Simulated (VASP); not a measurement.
OSZICAR of a VASP run on Mg27S26:

File OSZICAR:
```
       N       E                     dE             d eps       ncg     rms          rms(c)
DAV:   1     0.131143995593E+04    0.13114E+04   -0.77137E+04   536   0.110E+03
DAV:   2    -0.634540953816E+02   -0.13749E+04   -0.13172E+04   704   0.211E+02
DAV:   3    -0.231066579856E+03   -0.16761E+03   -0.16678E+03   608   0.790E+01
DAV:   4    -0.235945613041E+03   -0.48790E+01   -0.48648E+01   624   0.165E+01
DAV:   5    -0.236059795976E+03   -0.11418E+00   -0.11405E+00   640   0.267E+00    0.211E+01
RMM:   6    -0.221763192331E+03    0.14297E+02   -0.31705E+01   528   0.879E+00    0.147E+01
RMM:   7    -0.220850632398E+03    0.91256E+00   -0.21311E+01   530   0.717E+00    0.118E+01
RMM:   8    -0.220800565496E+03    0.50067E-01   -0.90578E-01   528   0.203E+00    0.712E+00
RMM:   9    -0.221048369032E+03   -0.24780E+00   -0.18950E+00   530   0.267E+00    0.639E+00
RMM:  10    -0.220856801211E+03    0.19157E+00   -0.37271E-01   528   0.120E+00    0.207E+00
RMM:  11    -0.220850261859E+03    0.65394E-02   -0.16625E-01   528   0.699E-01    0.489E-01
RMM:  12    -0.220854563599E+03   -0.43017E-02   -0.16609E-02   533   0.278E-01    0.169E-01
RMM:  13    -0.220855336135E+03   -0.77254E-03   -0.48836E-03   541   0.128E-01    0.240E-01
RMM:  14    -0.220856005523E+03   -0.66939E-03   -0.17882E-03   532   0.817E-02    0.360E-01
RMM:  15    -0.220855193395E+03    0.81213E-03   -0.15887E-03   528   0.706E-02    0.107E-01
RMM:  16    -0.220855154394E+03    0.39001E-04   -0.63008E-04   528   0.470E-02    0.203E-02
RMM:  17    -0.220855156723E+03   -0.23290E-05   -0.66369E-05   475   0.184E-02
   1 F= -.22085516E+03 E0= -.22085516E+03  d E =-.220855E+03  mag=     1.0000
       N       E                     dE             d eps       ncg     rms          rms(c)
DAV:   1    -0.221040680688E+03   -0.18553E+00   -0.56862E+00   656   0.456E+00    0.162E+00
RMM:   2    -0.221053590812E+03   -0.12910E-01   -0.27659E-01   528   0.133E+00    0.217E-01
RMM:   3    -0.221052210915E+03    0.13799E-02   -0.40576E-02   528   0.537E-01    0.399E-01
RMM:   4    -0.221050301514E+03    0.19094E-02   -0.14261E-02   528   0.243E-01    0.200E-01
RMM:   5    -0.221050370096E+03   -0.68582E-04   -0.51522E-03   575   0.125E-01    0.919E-02
RMM:   6    -0.221050318421E+03    0.51675E-04   -0.65773E-04   530   0.567E-02    0.431E-02
RMM:   7    -0.221050318706E+03   -0.28489E-06   -0.30579E-04   528   0.362E-02    0.272E-02
RMM:   8    -0.221050325602E+03   -0.68960E-05   -0.84445E-05   468   0.186E-02
   2 F= -.22105033E+03 E0= -.22105033E+03  d E =-.195169E+00  mag=     1.0000
       N       E                     dE             d eps       ncg     rms          rms(c)
DAV:   1    -0.221104223127E+03   -0.53904E-01   -0.76016E+00   600   0.527E+00    0.186E+00
RMM:   2    -0.221120928665E+03   -0.16706E-01   -0.36910E-01   529   0.155E+00    0.255E-01
RMM:   3    -0.221119322099E+03    0.16066E-02   -0.54818E-02   530   0.629E-01    0.478E-01
RMM:   4    -0.221116596344E+03    0.27258E-02   -0.18999E-02   528   0.284E-01    0.214E-01
RMM:   5    -0.221116685256E+03   -0.88912E-04   -0.70096E-03   569   0.147E-01    0.983E-02
RMM:   6    -0.221116634501E+03    0.50756E-04   -0.86528E-04   532   0.659E-02    0.491E-02
RMM:   7    -0.221116635054E+03   -0.55390E-06   -0.48420E-04   530   0.442E-02    0.276E-02
RMM:   8    -0.221116639621E+03   -0.45669E-05   -0.11228E-04   498   0.229E-02    0.218E-02
RMM:   9    -0.221116648187E+03   -0.85659E-05   -0.50182E-05   415   0.135E-02
   3 F= -.22111665E+03 E0= -.22111665E+03  d E =-.261491E+00  mag=     1.0000
       N       E                     dE             d eps       ncg     rms          rms(c)
DAV:   1    -0.221117672229E+03   -0.10326E-02   -0.10493E-01   696   0.623E-01    0.217E-01
RMM:   2    -0.221117945200E+03   -0.27297E-03   -0.49992E-03   528   0.181E-01    0.304E-02
RMM:   3    -0.221117912656E+03    0.32545E-04   -0.73991E-04   526   0.730E-02    0.537E-02
RMM:   4    -0.221117875343E+03    0.37313E-04   -0.26406E-04   505   0.327E-02    0.272E-02
RMM:   5    -0.221117875618E+03   -0.27516E-06   -0.96718E-05   484   0.165E-02
   4 F= -.22111788E+03 E0= -.22111788E+03  d E =-.262719E+00  mag=     1.0000
       N       E                     dE             d eps       ncg     rms          rms(c)
DAV:   1    -0.221153984014E+03   -0.36109E-01   -0.63489E-01   528   0.164E+00    0.605E-01
RMM:   2    -0.221156005151E+03   -0.20211E-02   -0.36709E-02   528   0.483E-01    0.927E-02
RMM:   3    -0.221156334213E+03   -0.32906E-03   -0.52864E-03   528   0.201E-01    0.156E-01
RMM:   4    -0.221156275343E+03    0.58870E-04   -0.10073E-03   529   0.855E-02    0.105E-01
RMM:   5    -0.221156293604E+03   -0.18261E-04   -0.60111E-04   530   0.486E-02    0.287E-02
RMM:   6    -0.221156291378E+03    0.22256E-05   -0.82913E-05   495   0.217E-02
   5 F= -.22115629E+03 E0= -.22115629E+03  d E =-.384158E-01  mag=     1.0000
       N       E                     dE             d eps       ncg     rms          rms(c)
DAV:   1    -0.221177584111E+03   -0.21291E-01   -0.57513E+00   528   0.493E+00    0.188E+00
RMM:   2    -0.221200789387E+03   -0.23205E-01   -0.33140E-01   528   0.145E+00    0.276E-01
RMM:   3    -0.221203427945E+03   -0.26386E-02   -0.46920E-02   528   0.601E-01    0.468E-01
RMM:   4    -0.221202825125E+03    0.60282E-03   -0.95380E-03   530   0.259E-01    0.321E-01
RMM:   5    -0.221202854979E+03   -0.29854E-04   -0.54146E-03   528   0.148E-01    0.874E-02
RMM:   6    -0.221202858008E+03   -0.30283E-05   -0.80391E-04   540   0.665E-02    0.681E-02
RMM:   7    -0.221202899404E+03   -0.41396E-04   -0.55710E-04   538   0.447E-02    0.229E-02
RMM:   8    -0.221202874106E+03    0.25298E-04   -0.13086E-04   515   0.240E-02    0.106E-02
RMM:   9    -0.221202877047E+03   -0.29418E-05   -0.39968E-05   407   0.126E-02
   6 F= -.22120288E+03 E0= -.22120288E+03  d E =-.850014E-01  mag=     1.0000
       N       E                     dE             d eps       ncg     rms          rms(c)
DAV:   1    -0.221216641196E+03   -0.13767E-01   -0.19354E+00   640   0.276E+00    0.101E+00
RMM:   2    -0.221223724724E+03   -0.70835E-02   -0.99160E-02   528   0.808E-01    0.135E-01
RMM:   3    -0.221224382580E+03   -0.65786E-03   -0.14155E-02   528   0.334E-01    0.230E-01
RMM:   4    -0.221224265419E+03    0.11716E-03   -0.26973E-03   530   0.144E-01    0.176E-01
RMM:   5    -0.221224189805E+03    0.75614E-04   -0.12994E-03   528   0.771E-02    0.299E-02
RMM:   6    -0.221224205272E+03   -0.15467E-04   -0.28118E-04   554   0.378E-02    0.227E-02
RMM:   7    -0.221224204523E+03    0.74849E-06   -0.13993E-04   515   0.221E-02    0.151E-02
RMM:   8    -0.221224202950E+03    0.15731E-05   -0.27440E-05   356   0.119E-02
   7 F= -.22122420E+03 E0= -.22122420E+03  d E =-.213259E-01  mag=     1.0000
       N       E                     dE             d eps       ncg     rms          rms(c)
DAV:   1    -0.221224625105E+03   -0.42058E-03   -0.60064E-01   608   0.154E+00    0.572E-01
RMM:   2    -0.221226954045E+03   -0.23289E-02   -0.31068E-02   528   0.450E-01    0.760E-02
RMM:   3    -0.221227174343E+03   -0.22030E-03   -0.44306E-03   528   0.187E-01    0.129E-01
RMM:   4    -0.221227141691E+03    0.32652E-04   -0.82902E-04   530   0.804E-02    0.101E-01
RMM:   5    -0.221227117492E+03    0.24199E-04   -0.41483E-04   528   0.433E-02    0.163E-02
RMM:   6    -0.221227121753E+03   -0.42617E-05   -0.84135E-05   494   0.210E-02
   8 F= -.22122712E+03 E0= -.22122712E+03  d E =-.242447E-01  mag=     1.0000
       N       E                     dE             d eps       ncg     rms          rms(c)
DAV:   1    -0.221229274709E+03   -0.21572E-02   -0.27284E-01   560   0.107E+00    0.397E-01
RMM:   2    -0.221230556483E+03   -0.12818E-02   -0.16877E-02   528   0.322E-01    0.548E-02
RMM:   3    -0.221230726519E+03   -0.17004E-03   -0.25953E-03   532   0.135E-01    0.101E-01
RMM:   4    -0.221230693871E+03    0.32648E-04   -0.42721E-04   528   0.571E-02    0.634E-02
RMM:   5    -0.221230695016E+03   -0.11451E-05   -0.22750E-04   528   0.326E-02    0.268E-02
RMM:   6    -0.221230695197E+03   -0.18081E-06   -0.37261E-05   394   0.143E-02
   9 F= -.22123070E+03 E0= -.22123070E+03  d E =-.357344E-02  mag=     1.0000
```

### Question
Which electronic solver shows in the log?

### Answer
It is blocked Davidson (ALGO = Normal, or the opening steps of other solvers) and then RMM-DIIS (ALGO = Fast or VeryFast). The INCAR had ALGO = Fast.

### Question
How was spin treated?

### Answer
Collinear spin (ISPIN = 2): the summary line carries one mag value, 1.00 μB in the cell.

### Question
Can the final energy be trusted as converged?

### Answer
The run converged. It stopped with EDIFF = 1E-5, NELM = 100, NSW = 60 and EDIFFG = -0.03 after 9 ionic steps (PBE GGA, plane waves, VASP's PBE PAW potentials (set 64)). The cell is charged, with a uniform compensating background. The supercell is sampled at Γ alone, which is coarse: total energies, pressure and levels can be off, energies of defects by several tenths of an eV. The run has a spin-polarised start.

The cell is a supercell with a defect, built from a database entry that may be metastable or hypothetical: vac_S, charge +1. The total moment is imposed (NUPDOWN), so this need not be the lowest spin state.
